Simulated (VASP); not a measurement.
All values below come from modified Becke-Johnson potential (mBJ), VASP's PBE PAW potentials (set 64) (plane waves; VASP 6.6.1).

VASP ran on this input.

INCAR:
```
# general
SYSTEM =Si
PREC   =Accurate
ENCUT  =400
LREAL  =.False.
LASPH  =.True.

# electronic loop
EDIFF  =1E-6
NELM   =200
ALGO   =Normal
LMIXTAU=.True.

# smearing
ISMEAR =0
SIGMA  =0.05

# functional
METAGGA=MBJ

# ions
ISIF   =0

# output
LWAVE  =.False.
LCHARG =.False.
LORBIT =11
```

**KPOINTS_OPT**
```
k-points along high-symmetry lines
15
Line-mode
Reciprocal
  0.000000   0.000000   0.000000 ! GAMMA
  0.500000   0.500000   0.000000 ! S

  0.000000   0.000000   0.000000 ! GAMMA
  0.000000   0.000000   0.500000 ! Z

  0.000000   0.000000   0.000000 ! GAMMA
  0.500000   0.000000   0.000000 ! X

  0.000000   0.000000   0.000000 ! GAMMA
  0.000000   0.500000   0.000000 ! Y

  0.000000   0.000000   0.000000 ! GAMMA
  0.500000   0.000000   0.500000 ! U

  0.000000   0.000000   0.000000 ! GAMMA
  0.000000   0.500000   0.500000 ! T

  0.500000   0.500000   0.000000 ! S
  0.500000   0.500000   0.500000 ! R

  0.000000   0.000000   0.500000 ! Z
  0.500000   0.500000   0.500000 ! R
```

KPOINTS:
```
Automatic
0
Gamma
  6 6 4
```

POSCAR:
```
Si
1.0
  3.8923064583   0.0000000000   0.0000000000
  0.0000000000   3.8537687706   0.0000000000
  0.0000000000   0.0000000000   5.3950859157
Si
4
direct
  0.0000000000   0.0000000000   0.0006842347
  0.5000000000   0.0000000000   0.2493157653
  0.5000000000   0.5000000000   0.5006842347
  0.0000000000   0.5000000000   0.7493157653
```

POTCAR, in this order: Si (PBE.64 set). Program: vasp_std. Read from the step before: WAVECAR.

The run wrote:

### OSZICAR
```
       N       E                     dE             d eps       ncg     rms          rms(c)
DAV:   1     0.958245276440E+02    0.95825E+02   -0.41400E+00  1152   0.209E+01    0.398E+00
DAV:   2     0.960317343700E+02    0.20721E+00   -0.54193E-01  1160   0.628E+00    0.233E+00
DAV:   3     0.965218887337E+02    0.49015E+00   -0.36203E-02  1420   0.154E+00    0.996E-01
DAV:   4     0.969560167521E+02    0.43413E+00   -0.68892E-02  1168   0.210E+00    0.303E-01
DAV:   5     0.969704572402E+02    0.14440E-01   -0.53156E-02  1164   0.192E+00    0.193E-01
DAV:   6     0.970059766903E+02    0.35519E-01   -0.17192E-02  1160   0.108E+00    0.145E-01
DAV:   7     0.970862350021E+02    0.80258E-01   -0.22437E-03  1276   0.457E-01    0.387E-02
DAV:   8     0.970765078906E+02   -0.97271E-02   -0.28906E-03  1172   0.435E-01    0.621E-02
DAV:   9     0.971127593691E+02    0.36251E-01   -0.80789E-04  1196   0.218E-01    0.399E-02
DAV:  10     0.970945030702E+02   -0.18256E-01   -0.57197E-04  1188   0.170E-01    0.301E-02
DAV:  11     0.971073177105E+02    0.12815E-01   -0.77925E-05  1268   0.642E-02    0.627E-03
DAV:  12     0.971005750745E+02   -0.67426E-02   -0.34957E-05  1188   0.452E-02    0.146E-02
DAV:  13     0.971052414270E+02    0.46664E-02   -0.11331E-05  1240   0.240E-02    0.122E-03
DAV:  14     0.971055872325E+02    0.34581E-03   -0.39806E-06  1240   0.141E-02    0.222E-03
DAV:  15     0.971057961922E+02    0.20896E-03   -0.82833E-08   620   0.252E-03    0.188E-03
DAV:  16     0.971063511383E+02    0.55495E-03   -0.42347E-08   620   0.163E-03    0.650E-04
DAV:  17     0.971065255987E+02    0.17446E-03   -0.25747E-08   608   0.147E-03    0.427E-04
DAV:  18     0.971066745816E+02    0.14898E-03   -0.51529E-09   600   0.671E-04    0.222E-04
DAV:  19     0.971066974042E+02    0.22823E-04   -0.20572E-09   600   0.402E-04    0.227E-04
DAV:  20     0.971067037856E+02    0.63814E-05   -0.31233E-10   592   0.152E-04    0.209E-04
DAV:  21     0.971067360412E+02    0.32256E-04   -0.21373E-10   600   0.125E-04    0.133E-04
DAV:  22     0.971068250660E+02    0.89025E-04   -0.33629E-10   600   0.158E-04    0.742E-05
DAV:  23     0.971068072977E+02   -0.17768E-04   -0.47977E-10   600   0.201E-04    0.123E-05
DAV:  24     0.971068039947E+02   -0.33030E-05   -0.27534E-11   596   0.475E-05    0.378E-06
DAV:  25     0.971068028038E+02   -0.11909E-05   -0.90709E-12   600   0.250E-05    0.717E-06
DAV:  26     0.971068017596E+02   -0.10442E-05   -0.47784E-12   584   0.154E-05    0.802E-06
DAV:  27     0.971068046694E+02    0.29097E-05   -0.32065E-12   588   0.116E-05    0.465E-07
DAV:  28     0.971068046675E+02   -0.18235E-08   -0.30029E-12   588   0.423E-06
   1 F= 0.97106805E+02 E0= 0.97106805E+02  d E =-.147412E-10
       N       E                     dE             ncg
       N       E                     dE             ncg
       N       E                     dE             ncg
```

File OUTCAR:
```
------------------------ aborting loop because EDIFF is reached ----------------------------------------
  volume of cell :       80.93
      direct lattice vectors                 reciprocal lattice vectors
     3.892306458  0.000000000  0.000000000     0.256917077  0.000000000  0.000000000
     0.000000000  3.853768771  0.000000000     0.000000000  0.259486248  0.000000000
     0.000000000  0.000000000  5.395085916     0.000000000  0.000000000  0.185353860
 POSITION                                       TOTAL-FORCE (eV/Angst)
 -----------------------------------------------------------------------------------
      0.00000      0.00000      0.00369        -0.000000      0.000000     -0.118912
      1.94615      0.00000      1.34508         0.000000     -0.000000      0.118912
      1.94615      1.92688      2.70123        -0.000000      0.000000     -0.118912
      0.00000      1.92688      4.04262        -0.000000     -0.000000      0.118912
 -----------------------------------------------------------------------------------
    total drift:                               -0.000000     -0.000000     -0.000000
  FREE ENERGIE OF THE ION-ELECTRON SYSTEM (eV)
  ---------------------------------------------------
  free  energy   TOTEN  =        97.1068046675 eV

  energy  without entropy=       97.1068046675  energy(sigma->0) =       97.10680467

     CMBJ =    1.0000

     CMBJA=   -0.0120

     CMBJB=    1.0230

     CMBJE=    0.5000

    CMBJ =    1.1315

 total charge

# of ion       s       p       d       tot
------------------------------------------
    1        0.667   0.917   0.000   1.584
    2        0.667   0.917   0.000   1.584
    3        0.667   0.917   0.000   1.584
    4        0.667   0.917   0.000   1.584
--------------------------------------------------
tot          2.670   3.667   0.000   6.337
```
(Selected blocks of OUTCAR.)

### OUTCAR
```
 val. band max:        5.3227434283   @ k =   0.0000   0.0000   0.0000

 cond. band min:       6.4638413970   @ k =   0.0000   0.0000   0.2500


 Fermi energy:         5.5252432278

 k-point     1 :       0.0000    0.0000    0.0000
  band No.  band energies     occupation
      1      -6.4527      2.00000
      2      -2.3320      2.00000
      3      -2.2902      2.00000
      4       2.4070      2.00000
      5       2.5337      2.00000
      6       5.1602      2.00000
      7       5.2529      2.00000
      8       5.3227      2.00000
      9       6.5305      0.00000
     10       6.6755      0.00000
     11       8.3970      0.00000
     12       8.4096      0.00000

 k-point     2 :       0.1667    0.0000    0.0000
  band No.  band energies     occupation
      1      -6.2193      2.00000
      2      -2.5112      2.00000
      3      -2.0341      2.00000
      4       1.6086      2.00000
      5       2.7172      2.00000
      6       3.7388      2.00000
      7       4.5485      2.00000
      8       5.1269      2.00000
      9       6.8901      0.00000
     10       8.2113      0.00000
     11       8.7673      0.00000
     12       8.7947      0.00000

 k-point     3 :       0.3333    0.0000    0.0000
  band No.  band energies     occupation
      1      -5.5368      2.00000
      2      -3.2900      2.00000
      3      -1.2700      2.00000
      4       1.1739      2.00000
      5       1.7006      2.00000
      6       3.1021      2.00000
      7       3.2352      2.00000
      8       4.6879      2.00000
      9       7.5001      0.00000
     10       8.9329      0.00000
     11       9.5182      0.00000
     12       9.6773      0.00000

 k-point     4 :       0.5000    0.0000    0.0000
  band No.  band energies     occupation
      1      -4.4808      2.00000
      2      -4.4808      2.00000
      3      -0.0127      2.00000
      4      -0.0127      2.00000
      5       1.8267      2.00000
      6       1.8267      2.00000
...
```

mBJ is a potential without an energy functional, so only the levels count.

The compound is Si in the diamond structure. This cell is a film held at an in-plane strain of +1 % and +0 %.
